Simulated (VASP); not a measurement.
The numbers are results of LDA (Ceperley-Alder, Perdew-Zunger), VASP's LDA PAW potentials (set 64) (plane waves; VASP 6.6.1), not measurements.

The input files of a VASP run:

**POSCAR**
```
Co
1.0
  0.0000000000   1.7399670000   1.7399670000
  1.7399670000   0.0000000000   1.7399670000
  1.7399670000   1.7399670000   0.0000000000
Co
1
Cartesian
  0.0000000000   0.0000000000   0.0000000000
```

**INCAR**
```
SYSTEM = Co
PREC = Accurate
ENCUT = 300
EDIFF = 1E-6
NELM = 100
ALGO = Normal
LREAL = .FALSE.
LASPH = .TRUE.
ISMEAR = -1
SIGMA = 0.1
LMAXMIX = 4
LWAVE = .FALSE.
LCHARG = .FALSE.
ISIF = 2
ISPIN = 2
LORBIT = 11
```

File KPOINTS:
```
Regular mesh
0
G
 13 13 13
```

POTCAR, in this order: Co (LDA.64 set). Program: vasp_std. The INCAR's line for the spin-polarised start is left out here.

Question: What will the output report for the number of irreducible k-points (NKPTS), largest plane-wave count, number of space-group operations, FFT grid (NGX, NGY, NGZ)?

Answer: 
```
Item                                           Value
--------------------------------------  ------------
number of irreducible k-points (NKPTS)            84
largest plane-wave count                         137
number of space-group operations                  48
FFT grid (NGX, NGY, NGZ)                14 × 14 × 14
```

The structure comes from a computed database's Co entry (Fm-3m); how it stands against other phases isn't given here. The cell was not relaxed at this level.
